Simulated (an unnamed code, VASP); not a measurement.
# GaAsI2 (honeycomb GaAs sheet capped with I on both sides): VASP beside the unnamed code

Wanted: the spread between two codes on one cell, functional and k mesh. Of the first pair: The structure shown is the end of the unnamed-code relaxation below.

Method: plane waves, with VASP 6.6.1 beside it; PBE, in the unnamed code.

## 1. Starting point

The cell holds 4 atoms: 1 Ga, 1 As and 2 I. Cell: a = 4.285 Å, b = 4.285 Å, c = 18.790 Å, α = 90.0°, β = 90.0°, γ = 120.0°. As first built, before any earlier steps moved the atoms or strained the cell (in the runner's words): own sheet built from covalent radii; start for a relaxation. Vacuum lies along c.

## 2. The unnamed code: relaxation, PBE

The unnamed code runs on its PAW soft_1 files.

This run makes the geometry at which the two programs are then compared.

File input.yaml:

```yaml
crystal:
  lattice:
    - [4.2943765257, -2.92e-07, 0.0]
    - [-2.1471880099, 3.7190393107, 0.0]
    - [0.0, 0.0, 18.79]
  atoms:
    - { symbol: Ga, position: [0.3333333333, 0.6666666667, 0.5188777852] }
    - { symbol: As, position: [0.6666666667, 0.3333333333, 0.4819237149] }
    - { symbol: I, position: [0.3333333333, 0.6666666667, 0.6540981728] }
    - { symbol: I, position: [0.6666666667, 0.3333333333, 0.3451003171] }
kpoints:
  mp_grid: { grid: [7, 7, 1] }
scf:
  occupations: { method: fermi_dirac, width: 0.05 }
  max_iter: 100
  lower_state_search: "off"
hamiltonian:
  xc: pbe
  pseudopotentials: { kind: paw, paw: { folder: soft_1 } }
relax:
  adjacent_minimum: "off"
  f_tol: 0.01
  max_steps: 60
  cell: { fix: [c, alpha, beta] }
```

On the command line:

```bash
$ dft run input.yaml --threads 4 --pin off --max-ram 10240MiB --backend cpu --events-out ev --progress --plain --runs-dir out
```

Numbers of over 12 decimals in the logs are rounded to 6 here.

The program printed:

```text
Engine: dft, aarch64-unknown-linux-gnu
Pseudopotentials: kind: paw
Pseudopotential: Ga, paw, valence charge 13, recommended cutoff 420 eV (normal), soft_1/Ga.paw
Pseudopotential: As, paw, valence charge 15, recommended cutoff 420 eV (normal), soft_1/As.paw
Pseudopotential: I, paw, valence charge 17, recommended cutoff 420 eV (normal), soft_1/I.paw
Functional definition: PBE
  parameter kappa = 0.804
  parameter beta = 0.066725
  exchange = pbe_x(kappa = kappa, mu = beta*pi^2/3)
  correlation = pbe_c(beta = beta)
Crystal: 4 atoms, lattice volume = 300.094 Å³
Basis set: ecut = 420 eV, 5853 PW (Γ), exchange–correlation on 60×60×256 points (8 copies of the dense FFT grid, shifted against one another)
Bands: 38, of which v1, the nominal top of the filled ones, is band 31 counted from 1 (30 counted from 0)
Symmetry: 6 space group operations
Space group: P3m1 (ITA 156), of the structure as read, at distance tolerance 6.7e-5 Å
k-points: 8 of 49 (time reversal used)
Non-local potential: Ga, projectors of the file, l = 0: 2, l = 1: 2, l = 2: 3, l = 3: 1
Non-local potential: As, projectors of the file, l = 0: 2, l = 1: 2, l = 2: 3, l = 3: 1
Non-local potential: I, projectors of the file, l = 0: 2, l = 1: 2, l = 2: 2, l = 3: 1
PAW form: soft (Blöchl's): semilocal exchange-correlation on the pseudo side does not see the compensation charge
PAW one-centre angular grid: Ga, 590 points (default); XC on 64 Gauss nodes
PAW one-centre angular grid: As, 590 points (default); XC on 64 Gauss nodes
PAW one-centre angular grid: I, 590 points (default); XC on 64 Gauss nodes
Initial density: superposition of atomic densities (neutral atoms: chi_scale 0, normalization atom)
Initial wavefunctions: pseudopotential atomic-orbital guess
Functional: x = pbe(κ = 0.804, μ = 0.219515), c = pbe(β = 0.066725)
iter 1 solved again at ethr=1.64e-3 eV; its pass at ethr=3.10e-3 eV (dr2=1.02e0 eV) is discarded
SCF iter   1: F=—  HF=-23666.349184 eV  |F-HF|=—  |Δ(HF+E_count)|=         —  Δρ=1.66e-2  dr2=9.97e-1  ethr=1.64e-3  ⟨swp⟩=1.4  Hψ=1844  notcnv=0
preconditioner: auto → LDOS  [insulator: Δε(μ)=1.171 eV  Ē_g=12.324 eV  σ=0.050 eV  W_gap=0.70  n_scr=54 (ndim 8)  ℏωp=12.1 eV  f_vac=0.519  D(μ)=0.63/eV (n_scr^D=2)  ε∞_Penn≈2.0  β→1.0]
SCF iter   2: F=—  HF=-23666.261126 eV  |F-HF|=—  |Δ(HF+E_count)|=   8.81e-2  Δρ=7.28e-3  dr2=4.78e-1  ethr=1.61e-3  ⟨swp⟩=4.0  Hψ=826  notcnv=0  defer=8
SCF iter   3: F=—  HF=-23666.169966 eV  |F-HF|=—  |Δ(HF+E_count)|=   9.12e-2  Δρ=2.77e-3  dr2=7.62e-2  ethr=7.71e-4  ⟨swp⟩=3.9  Hψ=581  notcnv=0  defer=11
SCF iter   4: F=—  HF=-23666.149188 eV  |F-HF|=—  |Δ(HF+E_count)|=   2.08e-2  Δρ=7.07e-4  dr2=3.53e-3  ethr=1.23e-4  ⟨swp⟩=3.1  Hψ=533  notcnv=0  defer=13
SCF iter   5: F=—  HF=-23666.148703 eV  |F-HF|=—  |Δ(HF+E_count)|=   4.85e-4  Δρ=2.69e-4  dr2=6.40e-4  ethr=5.70e-6  ⟨swp⟩=2.0  Hψ=569  notcnv=0  defer=13
SCF iter   6: F=—  HF=-23666.148571 eV  |F-HF|=—  |Δ(HF+E_count)|=   1.32e-4  Δρ=6.89e-5  dr2=3.50e-5  ethr=1.03e-6  ⟨swp⟩=2.0  Hψ=540  notcnv=0  defer=13
SCF iter   7: F=—  HF=-23666.148499 eV  |F-HF|=—  |Δ(HF+E_count)|=   7.21e-5  Δρ=1.88e-5  dr2=2.75e-6  ethr=5.64e-8  ⟨swp⟩=2.0  Hψ=428  notcnv=0  defer=13
SCF iter   8: F=—  HF=-23666.148499 eV  |F-HF|=—  |Δ(HF+E_count)|=   2.44e-7  Δρ=8.30e-6  dr2=3.01e-7  ethr=4.44e-9  ⟨swp⟩=2.0  Hψ=428  notcnv=0  defer=13
SCF iter   9: F=-23666.148499 eV  HF=-23666.148499 eV  |F-HF|=9.92e-9  |Δ(HF+E_count)|=   7.84e-8  Δρ=2.23e-6  dr2=2.35e-8  ethr=1.61e-10  ⟨swp⟩=5.1  Hψ=1111  notcnv=0
SCF 1 converged in 9 iterations: F = -23666.148499 eV  dr2 = 2.35e-8
  greatest PAW one-centre occupation: 0.999 electrons in one spin orbital (limit 2), on the As atom at site 1 (counted from 0), in its partial waves of l = 2
relax step   1: F+E_penalty+E_count = -23666.14849895 eV  Δ(F+E_penalty+E_count) = +0.000e0 eV  max|allowed force component| = 1.055e-1 eV/Å  Δτ_max = 0.0000 Å  P = -0.031 GPa  Ω = 300.094 Å³  fix = [c, alpha, beta]  reactions: c -0.008 GPa  (9 SCF iters, dr2 threshold 1.00e-7 eV, accepted)
[...]
relax step   2: F+E_penalty+E_count = -23666.14869543 eV  Δ(F+E_penalty+E_count) = -1.965e-4 eV  max|allowed force component| = 5.652e-2 eV/Å  Δτ_max = 0.0220 Å  P = -0.060 GPa  Ω = 298.453 Å³  energy of the carried Pulay correction = +8.893e-5 eV  fix = [c, alpha, beta]  reactions: c -0.141 GPa  (5 SCF iters, dr2 threshold 4.00e-7 eV, accepted)
[...]
relax step   3: F+E_penalty+E_count = -23666.14946895 eV  Δ(F+E_penalty+E_count) = -7.735e-4 eV  max|allowed force component| = 3.409e-2 eV/Å  Δτ_max = 0.0137 Å  P = +0.002 GPa  Ω = 298.934 Å³  energy of the carried Pulay correction = +6.279e-5 eV  fix = [c, alpha, beta]  reactions: c +0.039 GPa  (5 SCF iters, dr2 threshold 2.00e-7 eV, accepted)
[...]
relax step   4: F+E_penalty+E_count = -23666.14951260 eV  Δ(F+E_penalty+E_count) = -4.364e-5 eV  max|allowed force component| = 2.474e-2 eV/Å  Δτ_max = 0.0027 Å  P = -0.002 GPa  Ω = 298.886 Å³  energy of the carried Pulay correction = +6.541e-5 eV  fix = [c, alpha, beta]  reactions: c +0.025 GPa  (5 SCF iters, dr2 threshold 7.26e-8 eV, accepted)
[...]
relax step   5: F+E_penalty+E_count = -23666.14955407 eV  Δ(F+E_penalty+E_count) = -4.148e-5 eV  max|allowed force component| = 3.511e-3 eV/Å  Δτ_max = 0.0010 Å  P = -0.005 GPa  Ω = 298.759 Å³  energy of the carried Pulay correction = +7.228e-5 eV  fix = [c, alpha, beta]  reactions: c +0.002 GPa  (5 SCF iters, dr2 threshold 3.83e-8 eV, accepted)
[...]
relax step   6: F+E_penalty+E_count = -23666.14948626 eV  Δ(F+E_penalty+E_count) = +6.781e-5 eV  max|allowed force component| = 3.528e-3 eV/Å  Δτ_max = 0.0000 Å  P = -0.005 GPa  Ω = 298.759 Å³  fix = [c, alpha, beta]  reactions: c +0.002 GPa  stress off target by 8.42e-3 GPa on what of the cell is left free  SCF on the basis re-selected at this cell (its energy is not comparable with the rows above)  (7 SCF iters)
basis re-selected at this cell: Δ(F+E_penalty+E_count) = +6.781e-5 eV, ΔP = +0.000 GPa vs the last step (what re-selecting the basis moved, of the pressure what is left beyond the Pulay correction that the steps carried, after the strain that the cell walked since its last selection, with what the two solves' SCF thresholds leave and, on support functions, any second-order correction that the steps lacked; it is no m [...]
SCF converged after 7 iterations
Free energy (F): -23666.149486 eV
Harris-Foulkes:  -23666.149486 eV  (|F-HF|=1.09e-11)
Internal energy: -23666.143975 eV  (E = F + TS)
E sigma→0 (E₀):  -23666.146731 eV
Entropy (-TS):   -0.005511 eV (-1.378 meV/atom)
Fermi energy:    -0.205805 eV
--- Per-component energies (eV) ---
  E_band       = -1522.750258
  E_kinetic    = 524.082105
  E_local      = -32581.919149  (includes V_loc(G=0)·N_el)
  E_nonlocal   = -257.017714
  E_hartree    = 16156.771571
  E_xc         = -347.449205
  E_vxc        = -348.767538  (∫ρ·V_xc dr)
  E_paw        = -13570.287434  (= ΣΔE_a)
  E_vpaw       = -1172.666240  (= ΣTr[D̂ρ^β])
  E_aug_tail   = -0.005145  (compensation charges beyond the density's cutoff)
  E_ewald      = 6409.680997
  E_smearing   = -0.005511  (= −TS)
  E_closure    = 0.000000  (closes the sum)
  Σ components = -23666.149486   (vs F -23666.149486, Δ=0.00e0)
--- Forces (eV/Å), atoms counted from 1 ---
  atom   1  Ga    -0.00000000     0.00000000    -0.00326618
  atom   2  As    -0.00000000     0.00000000     0.00352809
  atom   3  I      0.00000000    -0.00000000     0.00157057
  atom   4  I      0.00000000    -0.00000000    -0.00183100
  max |Σ_I F_I| component: 1.47e-6 eV/Å
--- Stress (GPa, compression-positive) ---
       -0.008423      -0.000000      -0.000000
        0.000000      -0.008423      -0.000000
       -0.000000      -0.000000       0.002165
  P = ⅓ Tr σ = -0.0049 GPa (-0.049 kbar)
--- Relaxed structure (5 steps of the walk, 5 accepted, 1 SCFs on fresh bases) ---
  F+E_penalty+E_count = -23666.14948626 eV   max|allowed force component| = 3.528e-3 eV/Å   (the final SCF, on the basis selected at the relaxed cell)
  cell:  # Å, volume = 298.7591 Å³
    - [4.284813, -2.913903969789547e-7, 0]
    - [-2.142406, 3.710757, 0]
    - [0, 0, 18.79]
  atoms:
    - { symbol: Ga, position: [0.333333, 0.666667, 0.519509] }
    - { symbol: As, position: [0.666667, 0.333333, 0.481474] }
    - { symbol: I, position: [0.333333, 0.666667, 0.654339] }
    - { symbol: I, position: [0.666667, 0.333333, 0.344678] }
```

It took 12 s on 4 threads of Arm Neoverse V2, shared host; peak memory 0.64 GiB.

## 3. VASP: single point, PBE, cell relaxed in part, pair 1

The same cell, functional, mesh and smearing now go to VASP, with its own data sets.

Lines of VASP's logs that name or quote its potential files are left out.

File INCAR:

```
PREC     = Accurate       # precision mode
ENCUT    = 520            # plane-wave cutoff, eV
EDIFF    = 1E-6           # SCF threshold, eV
ISMEAR   = -1             # smearing method
SIGMA    = 0.05           # smearing width, eV
LREAL    = False          # projectors in reciprocal space
LASPH    = True           # aspherical terms in the spheres
NELM     = 100            # most SCF steps
ALGO     = Normal         # electronic algorithm
ISIF     = 2              # what is computed and relaxed
LWAVE    = False          # write WAVECAR
LCHARG   = False          # write CHGCAR
GGA      = PE             # functional
NBANDS   = 24             # bands
```

File POSCAR:

```
GaAsI2
1.0
    4.2848132620     -0.0000002914      0.0000000000
   -2.1424063786      3.7107572810      0.0000000000
    0.0000000000      0.0000000000     18.7900000000
Ga As I
1 1 2
Direct
    0.3333333333      0.6666666667      0.5195089457
    0.6666666667      0.3333333333      0.4814737472
    0.3333333333      0.6666666667      0.6543394760
    0.6666666667      0.3333333333      0.3446778210
```

File KPOINTS:

```
regular mesh
0
Gamma
  7 7 1
```

The projector-augmented-wave data sets are Ga_d, As and I (PBE family, release 64).

On the command line:

```bash
$ mpirun -np 1 vasp_std > vasp.out
```

The program printed:

```text
[banner, memory and clock lines left out]
POSCAR found type information on POSCAR GaAsI
 POSCAR found :  3 types and       4 ions
 LDA part: xc-table for (Slater+PW92), standard interpolation
 POSCAR, INCAR and KPOINTS ok, starting setup
 FFT: planning ... GRIDC
 FFT: planning ... GRID_SOFT
 FFT: planning ... GRID
 WAVECAR not read
 entering main loop
N       E                     dE             d eps       ncg     rms          rms(c)
DAV:   1     0.212463879142E+03    0.21246E+03   -0.12102E+04   384   0.110E+03
DAV:   2     0.131813100673E+02   -0.19928E+03   -0.19217E+03   504   0.237E+02
DAV:   3    -0.106672473724E+02   -0.23849E+02   -0.23399E+02   480   0.825E+01
DAV:   4    -0.117700564096E+02   -0.11028E+01   -0.11000E+01   552   0.199E+01
DAV:   5    -0.117946374928E+02   -0.24581E-01   -0.24578E-01   560   0.279E+00    0.610E+00
DAV:   6    -0.116124921641E+02    0.18215E+00   -0.16487E-01   568   0.708E+00    0.382E+00
DAV:   7    -0.115753359312E+02    0.37156E-01   -0.31606E-01   576   0.346E+00    0.542E-01
DAV:   8    -0.115712207047E+02    0.41152E-02   -0.50254E-02   480   0.205E+00    0.602E-01
DAV:   9    -0.115715551692E+02   -0.33446E-03   -0.47129E-03   480   0.459E-01    0.396E-01
DAV:  10    -0.115710147846E+02    0.54038E-03   -0.19278E-03   568   0.366E-01    0.882E-02
DAV:  11    -0.115709621708E+02    0.52614E-04   -0.46425E-04   496   0.123E-01    0.615E-02
DAV:  12    -0.115709591822E+02    0.29886E-05   -0.13620E-04   464   0.560E-02    0.464E-02
DAV:  13    -0.115710256816E+02   -0.66499E-04   -0.59893E-05   416   0.425E-02    0.382E-02
DAV:  14    -0.115710798219E+02   -0.54140E-04   -0.87926E-06   424   0.174E-02    0.207E-02
DAV:  15    -0.115712792442E+02   -0.19942E-03   -0.35070E-05   440   0.246E-02    0.153E-02
DAV:  16    -0.115713542298E+02   -0.74986E-04   -0.33444E-06   408   0.119E-02    0.168E-02
DAV:  17    -0.115714054555E+02   -0.51226E-04   -0.26173E-06   392   0.784E-03    0.392E-03
DAV:  18    -0.115714441899E+02   -0.38734E-04   -0.19588E-06   424   0.555E-03    0.250E-03
DAV:  19    -0.115714576989E+02   -0.13509E-04   -0.25615E-07   344   0.301E-03    0.155E-03
DAV:  20    -0.115714751632E+02   -0.17464E-04   -0.76889E-07   368   0.277E-03    0.164E-03
DAV:  21    -0.115714758511E+02   -0.68787E-06   -0.31935E-08   368   0.961E-04
   1 F= -.11571476E+02 E0= -.11568722E+02  d E =-.550749E-02
```

(Continued in part 2 of 2.)

[Lines on the potential files, build, host, timing and source positions are cut from VASP's logs without a mark.]

[Logs are printed without paths, hosts, clocks, repeated set-up lines and the standing remarks that a program may print on its own settings, such as how far it seeks lower states.]

[Hosts, paths, dates, database ids (printed as entryN), source tags and the programs' standing remarks are cut or masked in the printed files.]

[VASP runs that did not converge can be left out without a line of their own.]
